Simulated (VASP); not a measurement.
# CdF2 (R-3m) in VASP: further runs

Runs on CdF2. Level: PBE. Tasks: single point.

Everything below comes from runs of VASP 6.6.1. Logs are shortened: lines on timing, memory, paths and dates and some standing lists are left out, and cuts for length are marked.

## Step 1: The cell of the first run

It takes space group R-3m (No. 166, trigonal). Conventional cell: a = 3.960 Å, b = 3.960 Å, c = 9.224 Å, α = 90.00°, β = 90.00°, γ = 120.00°. Within 3.1 Å of F (site symmetry 3m) lie 4 Cd at 2.32 to 2.41 Å and 6 F at 2.74 to 2.77 Å. Cd (site symmetry -3m) has 8 F at 2.32 to 2.41 Å within 3.1 Å.

## Step 2: Single point, PBE

INCAR

```
SYSTEM = CdF2
ALGO = Normal
EDIFF = 1E-7
ENCUT = 520
GGA = PE
ISIF = 2
ISMEAR = 0
LASPH = .TRUE.
LCHARG = .FALSE.
LREAL = .FALSE.
LWAVE = .FALSE.
NBANDS = 49
NELM = 60
PREC = Accurate
SIGMA = 0.01
```

KPOINTS

```
k-points
0
G
  8 8 4
  0 0 0
```

POSCAR

```
CdF2
1.0
    3.9600000000      0.0000000000      0.0000000000
   -1.9800000000      3.4294605990      0.0000000000
    0.0000000000      0.0000000000      9.2239673358
F Cd
6 3
Direct
    0.0000000000      0.0000000000      0.0013465253
    0.6666666667      0.3333333333      0.1653201414
    0.3333333333      0.6666666667      0.3346798586
    0.0000000000      0.0000000000      0.4986534747
    0.6666666667      0.3333333333      0.6680131920
    0.3333333333      0.6666666667      0.8319868080
    0.3333333333      0.6666666667      0.0833333333
    0.6666666667      0.3333333333      0.4166666667
    0.0000000000      0.0000000000      0.7500000000
```

Potentials or basis: VASP PAW PBE potentials, release 64 (F, Cd).

Run with:

```
$ cat potpaw_PBE.64/F/POTCAR potpaw_PBE.64/Cd/POTCAR > POTCAR
$ mpirun -np 1 vasp_std > vasp.out
```

OUTCAR:

```text
SYSTEM = CdF2
   EDIFF = 1E-7
   ENCUT = 520
   GGA = PE
   ISIF = 2
   ISMEAR = 0
   LASPH = .TRUE.
   LREAL = .FALSE.
   NELM = 60
   PREC = Accurate

 ion  position               nearest neighbor table
   1  0.000  0.000  0.001-   9 2.32   7 2.41   7 2.41   7 2.41
   2  0.667  0.333  0.165-   8 2.32   7 2.41   7 2.41   7 2.41
   3  0.333  0.667  0.335-   7 2.32   8 2.41   8 2.41   8 2.41
   4  0.000  0.000  0.499-   9 2.32   8 2.41   8 2.41   8 2.41
   5  0.667  0.333  0.668-   8 2.32   9 2.41   9 2.41   9 2.41
   6  0.333  0.667  0.832-   7 2.32   9 2.41   9 2.41   9 2.41
   7  0.333  0.667  0.083-   6 2.32   3 2.32   1 2.41   2 2.41   2 2.41   1 2.41   1 2.41   2 2.41

   8  0.667  0.333  0.417-   5 2.32   2 2.32   4 2.41   3 2.41   3 2.41   4 2.41   4 2.41   3 2.41

   9  0.000  0.000  0.750-   1 2.32   4 2.32   5 2.41   6 2.41   5 2.41   6 2.41   5 2.41   6 2.41

  LATTYP: Found a hexagonal cell.
 ALAT       =     3.9600000000
 C/A-ratio  =     2.3292846808

  Lattice vectors:

 A1 = (   3.9600000000,   0.0000000000,   0.0000000000)
 A2 = (  -1.9800000000,   3.4294605990,   0.0000000000)
 A3 = (   0.0000000000,   0.0000000000,   9.2239673358)

Analysis of symmetry for initial positions (statically):
=====================================================================
 Subroutine PRICEL returns following result:

  LATTYP: Found a trigonal (rhomboedric) cell.
 ALAT       =     3.8315412251
 COS(alpha) =     0.4659113228

  Lattice vectors:

 A1 = (   1.9799999996,   1.1431535332,  -3.0746557792)
 A2 = (   0.0000000002,  -2.2863070661,  -3.0746557783)
 A3 = (  -1.9799999998,   1.1431535329,  -3.0746557783)

   3 primitive cells build up your supercell.

 Routine SETGRP: Setting up the symmetry group for a
 hexagonal supercell.

 Subroutine GETGRP returns: Found 12 space group operations
 (whereof  6 operations were pure point group operations)
 out of a pool of 24 trial point group operations.

The static configuration has the point symmetry C_3v.
 The point group associated with its full space group is D_3d.

Analysis of symmetry for dynamics (positions and initial velocities):
=====================================================================
 Subroutine PRICEL returns following result:

  LATTYP: Found a trigonal (rhomboedric) cell.
 ALAT       =     3.8315412251
 COS(alpha) =     0.4659113228

  Lattice vectors:

 A1 = (   1.9799999996,   1.1431535332,  -3.0746557792)
 A2 = (   0.0000000002,  -2.2863070661,  -3.0746557783)
 A3 = (  -1.9799999998,   1.1431535329,  -3.0746557783)

   3 primitive cells build up your supercell.

 Routine SETGRP: Setting up the symmetry group for a
 hexagonal supercell.

 Subroutine GETGRP returns: Found 12 space group operations
 (whereof  6 operations were pure point group operations)
 out of a pool of 24 trial point group operations.

The dynamic configuration has the point symmetry C_3v.
 The point group associated with its full space group is D_3d.

 Subroutine INISYM returns: Found 12 space group operations
 (whereof  6 operations are pure point group operations),
 and found     3 'primitive' translations

----------------------------------------------------------------------------------------

                                     Primitive cell

  volume of cell :      41.7559

  direct lattice vectors                    reciprocal lattice vectors
     1.980000000  1.143153533 -3.074655779     0.252525253  0.145795523 -0.108413220
     0.000000000 -2.286307066 -3.074655778     0.000000000 -0.291591045 -0.108413220
    -1.980000000  1.143153533 -3.074655778    -0.252525253  0.145795522 -0.108413220

  length of vectors
     3.831541225  3.831541225  3.831541224     0.311092854  0.311092854  0.311092854

  position of ions in fractional coordinates (direct lattice)
     0.998653475  0.998653475  0.998653475
     0.501346525  0.501346525  0.501346525
     0.250000000  0.250000000  0.250000000

  ion indices of the primitive-cell ions
   primitive index   ion index
                 1           1
                 2           4
                 3           9

----------------------------------------------------------------------------------------

 KPOINTS: k-points

Automatic generation of k-mesh.
 Grid dimensions read from file:
 generate k-points for:    8    8    4

 Generating k-lattice:

  Cartesian coordinates                     Fractional coordinates (reciprocal lattice)
     0.031565657  0.018224440  0.000000000     0.125000000  0.000000000  0.000000000
     0.000000000  0.036448881  0.000000000     0.000000000  0.125000000  0.000000000
     0.000000000  0.000000000  0.027103305     0.000000000  0.000000000  0.250000000

  Length of vectors
     0.036448881  0.036448881  0.027103305

  Shift w.r.t. Gamma in fractional coordinates (k-lattice)
     0.000000000  0.000000000  0.000000000

 Subroutine IBZKPT returns following result:
 ===========================================

 Found     35 irreducible k-points:

 Following reciprocal coordinates:
            Coordinates               Weight
  0.000000  0.000000  0.000000      1.000000
  0.125000  0.000000  0.000000      6.000000
  0.250000  0.000000  0.000000      6.000000
  0.375000  0.000000  0.000000      6.000000
  0.500000  0.000000  0.000000      3.000000
  0.125000  0.125000  0.000000      6.000000
[... 16 lines left out ...]
 -0.125000  0.500000  0.250000     12.000000
  0.250000  0.250000  0.250000     12.000000
 [... further k-points ...]
   k-points           NKPTS =     35   k-points in BZ     NKDIM =     35   number of bands    NBANDS=     49
   number of dos      NEDOS =    301   number of ions     NIONS =      9
   total plane-waves  NPLWV =  63000
   dimension x,y,z NGX =    30 NGY =   30 NGZ =   70
   dimension x,y,z NGXF=    60 NGYF=   60 NGZF=  140
   ions per type =               6   3
   NGX,Y,Z   is equivalent  to a cutoff of  12.59, 12.59, 12.62 a.u.
   NGXF,Y,Z  is equivalent  to a cutoff of  25.19, 25.19, 25.23 a.u.
 SYSTEM =  CdF2
   PREC   = accura    normal or accurate (medium, high low for compatibility)
   ISTART =      0    job   : 0-new  1-cont  2-samecut
   ICHARG =      2    charge: 1-file 2-atom 10-const
   ISPIN  =      1    spin polarized calculation?
   LNONCOLLINEAR =      F non collinear calculations
   LSORBIT =      F    spin-orbit coupling
   LASPH  =      T    aspherical Exc in radial PAW
   ENCUT  =  520.0 eV  38.22 Ry    6.18 a.u.   7.36  7.36 17.15*2*pi/ulx,y,z
   NELM   =     60;   NELMIN=  2; NELMDL= -5     # of ELM steps
   EDIFF  = 0.1E-06   stopping-criterion for ELM
   LREAL  =      F    real-space projection
   EDIFFG = 0.1E-05   stopping-criterion for IOM
   NSW    =      0    number of steps for IOM
   IBRION =     -1    ionic relax: 0-MD 1-quasi-New 2-CG
   NFREE  =      0    steps in history (QN), initial steepest desc. (CG)
   ISIF   =      2    stress and relaxation
   ISYM   =      2    0-nonsym 1-usesym 2-fastsym
   POTIM  = 0.5000    time-step for ionic-motion
   TEBEG  =    0.0;   TEEND  =   0.0 temperature during run
   PSTRESS=    0.0 pullay stress
   NELECT =      78.0000    total number of electrons
   NUPDOWN=      -1.0000    fix difference up-down
   EMIN   =  10.00;   EMAX   =-10.00  energy-range for DOS
   EFERMI =   0.00;   METHOD = LEGACY
   ISMEAR =     0;   SIGMA  =   0.01  broadening in eV -4-tet -1-fermi 0-gaus
   EFERMI_NEDOS =   21; number of points for ismear=-14 and -15
   IALGO  =     38    algorithm
   IMIX   =      4    mixing-type and parameters
     AMIX     =   0.40;   BMIX     =  1.00
     AMIX_MAG =   1.60;   BMIX_MAG =  1.00
  volume/ion in A,a.u.               =      13.92        93.93
  Fermi-wavevector in a.u.,A,eV,Ry     =   1.397956  2.641753 26.589600  1.954280
  Thomas-Fermi vector in A             =   2.521161
   LORBIT       =      0    0 simple, 1 ext, 2 COOP (PROOUT), +10 PAW based schemes
   GGA     = PE    functional components
   LHFCALC =     F    Hartree Fock is set to
   AEXX    =    0.0000 exact exchange contribution
   IVDW    =     0    specifies the selected vdW correction
   LEPSILON=     F    determine dielectric tensor
   LRPA    =     F    only Hartree local field effects (RPA)
 non-spin polarized calculation
 Gauss-broadening in eV      SIGMA  =   0.01
  energy-cutoff  :      520.00
  volume of cell :      125.27
 maximum number of plane-waves:      3406
 NGX is ok and might be reduce to    30
   NGX = 15   NGY = 15   NGZ = 35

 number of electron      77.9999968 magnetization

 Free energy of the ion-electron system (eV)
  ---------------------------------------------------
  ext. energy  EPLUGINS =         0.00000000
  ---------------------------------------------------
  free energy    TOTEN  =       -32.69428890 eV

  energy without entropy =      -32.69428890  energy(sigma->0) =      -32.69428890

 E-fermi :  -1.7143     XC(G=0): -10.0597

 val. band max:       -1.7820539239   @ k =   0.2500   0.2500   0.5000
 cond. band min:       1.0659393289   @ k =   0.0000   0.0000   0.0000
 fundamental gap:      2.8479932528
 Fermi energy:        -1.7143151099

 k-point     1 :       0.0000    0.0000    0.0000
  band No.  band energies     occupation
      1     -22.2496      2.00000
      2     -21.9824      2.00000
      3     -21.9824      2.00000
      4     -21.5464      2.00000
      5     -21.5464      2.00000
      6     -21.3193      2.00000
[... 41 lines left out ...]
     48      11.4729      0.00000
     49      11.4729      0.00000

 k-point     2 :       0.1250    0.0000    0.0000
  band No.  band energies     occupation
      1     -22.2138      2.00000
      2     -21.9636      2.00000
      3     -21.9611      2.00000
      4     -21.5634      2.00000
      5     -21.5597      2.00000
      6     -21.3509      2.00000
[... 1136 lines left out ...]
 k-point    24 :       0.2500    0.2500    0.2500
  band No.  band energies     occupation
      1     -21.9035      2.00000
      2     -21.8447      2.00000
      3     -21.7745      2.00000
      4     -21.7187      2.00000
      5     -21.6633      2.00000
      6     -21.6182      2.00000
[... 41 lines left out ...]
     48      10.4853      0.00000
     49      10.4964      0.00000

 [... further k-points ...]

------------------------ aborting loop because EDIFF is reached ----------------------------------------

  FORCE on cell =-STRESS in cart. coord.  units (eV):
  Direction    XX          YY          ZZ          XY          YZ          ZX
  --------------------------------------------------------------------------------------
  -------------------------------------------------------------------------------------
  Total       -0.9777192     -0.9777192      0.5130767      0.0000000      0.0000000     -0.0000000
  in kB      -12.5050655    -12.5050655      6.5622702      0.0000000      0.0000000     -0.0000000
  external PRESSURE =      -6.1492869 kB  Pullay stress =       0.0000000 kB

 VOLUME and BASIS-vectors are now :
 -----------------------------------------------------------------------------
  energy-cutoff  :      520.00
  volume of cell :      125.27
      direct lattice vectors                 reciprocal lattice vectors
     3.960000000  0.000000000  0.000000000     0.252525253  0.145795523  0.000000000
    -1.980000000  3.429460599  0.000000000     0.000000000  0.291591045  0.000000000
     0.000000000  0.000000000  9.223967336     0.000000000  0.000000000  0.108413220

 POSITION                                       TOTAL-FORCE (eV/Angst)
 -----------------------------------------------------------------------------------
      0.00000      0.00000      0.01242        -0.000000     -0.000000      0.019339
      1.98000      1.14315      1.52491         0.000000     -0.000000     -0.019339
     -0.00000      2.28631      3.08708         0.000000     -0.000000      0.019339
      0.00000      0.00000      4.59956        -0.000000      0.000000     -0.019339
      1.98000      1.14315      6.16173        -0.000000      0.000000      0.019339
     -0.00000      2.28631      7.67422        -0.000000      0.000000     -0.019339
     -0.00000      2.28631      0.76866         0.000000      0.000000     -0.000000
      1.98000      1.14315      3.84332         0.000000      0.000000     -0.000000
      0.00000      0.00000      6.91798        -0.000000      0.000000     -0.000000
 -----------------------------------------------------------------------------------
    total drift:                               -0.000000      0.000000     -0.000000

  FREE ENERGIE OF THE ION-ELECTRON SYSTEM (eV)
  ---------------------------------------------------
  free  energy   TOTEN  =       -32.6942889010 eV

  energy  without entropy=      -32.6942889010  energy(sigma->0) =      -32.69428890
```

Run time: 3.4 min. Hardware: 1 thread of Intel Xeon Platinum 8375C at 2.90GHz (Ice Lake), shared host; peak memory 0.32 GiB.

Results:

```
Free energy            : -32.6943 eV
Pressure               : -0.6 GPa
Largest force          : 0.019 eV/Å
Band gap on the k mesh : 2.85 eV
```

Forces in eV/Å, atoms in the order of the input:
```
F    0.000  0.000  0.019
F    0.000  0.000 -0.019
F    0.000  0.000  0.019
F    0.000  0.000 -0.019
F    0.000  0.000  0.019
F    0.000  0.000 -0.019
Cd   0.000  0.000  0.000
Cd   0.000  0.000  0.000
Cd   0.000  0.000  0.000
```

Levels at points of the mesh, in eV from the valence-band top:
```csv
k point,band 35,band 36,band 37,band 38,band 39,band 40,band 41,band 42,band 43,band 44
"(0.00, 0.00, 0.00)",-0.54,-0.54,-0.54,-0.54,-0.46,2.85,5.70,5.70,10.05,10.05
"(0.50, 0.00, 0.00)",-0.35,-0.35,-0.35,-0.11,-0.04,6.69,6.69,7.48,9.29,9.39
"(0.00, 0.00, 0.50)",-0.58,-0.58,-0.58,-0.53,-0.53,3.84,3.84,6.88,9.15,11.66
"(0.50, 0.00, 0.50)",-0.38,-0.23,-0.23,-0.20,-0.20,6.62,7.08,7.08,8.86,9.74
```

## Step 3: Single point, PBE

This run uses another cell than the first one, of 14.15 Å³/atom.

INCAR

```
  ALGO = Normal
  EDIFF = 1E-7
  ENCUT = 520
  GGA = PE
  ISIF = 2
  ISMEAR = 0
  LASPH = True
  LCHARG = False
  LREAL = False
  LWAVE = False
  NBANDS = 49
  NELM = 60
  PREC = Accurate
  SIGMA = 0.01
```

KPOINTS

```
k-points
0
Gamma
  8 8 4
```

POSCAR

```
CdF2
1.0
    3.9600000000      0.0000000000      0.0000000000
   -1.9800000000      3.4294605990      0.0000000000
    0.0000000000      0.0000000000      9.3752446200
F Cd
6 3
Direct
    0.0000000000      0.0000000000      0.0000000000
    0.6666666667      0.3333333333      0.1666666667
    0.3333333333      0.6666666667      0.3333333333
    0.0000000000      0.0000000000      0.5000000000
    0.6666666667      0.3333333333      0.6666666667
    0.3333333333      0.6666666667      0.8333333333
    0.3333333333      0.6666666667      0.0833333333
    0.6666666667      0.3333333333      0.4166666667
    0.0000000000      0.0000000000      0.7500000000
```

Potentials or basis: VASP PAW PBE potentials, release 64 (F, Cd).

Run with:

```
$ cat potpaw_PBE.64/F/POTCAR potpaw_PBE.64/Cd/POTCAR > POTCAR
$ mpirun -np 1 vasp_std > vasp.out
```

Wall time 4.2 min (1 thread of Intel Xeon Platinum 8375C at 2.90GHz (Ice Lake), shared host); peak memory 0.32 GiB.

Results (log left out):

| Item | Value |
| --- | --- |
| Free energy | -32.6920 eV |
| Pressure | -2.1 GPa |
| Largest force | 0.041 eV/Å |
| Band gap on the k mesh | 2.79 eV |

Forces on the atoms (eV/Å):
```
F    0.000  0.000  0.041
F    0.000  0.000 -0.041
F    0.000  0.000  0.041
F    0.000  0.000 -0.041
F    0.000  0.000  0.041
F    0.000  0.000 -0.041
Cd   0.000  0.000  0.000
Cd   0.000  0.000  0.000
Cd   0.000  0.000  0.000
```

Stress tensor (GPa, compression positive):
```
-2.49  0.00  0.00
 0.00 -2.49  0.00
 0.00  0.00 -1.29
```

Levels at points of the mesh, in eV from the valence-band top:
| k point | band 37 | band 38 | band 39 | band 40 | band 41 | band 42 |
| --- | --- | --- | --- | --- | --- | --- |
| (0.00, 0.00, 0.00) | -0.51 | -0.51 | -0.50 | 2.79 | 5.56 | 5.56 |
| (0.50, 0.00, 0.00) | -0.36 | -0.10 | -0.05 | 6.60 | 6.60 | 7.35 |
| (0.00, 0.00, 0.50) | -0.56 | -0.50 | -0.50 | 3.75 | 3.75 | 6.71 |
| (0.50, 0.00, 0.50) | -0.24 | -0.19 | -0.19 | 6.52 | 6.97 | 6.97 |
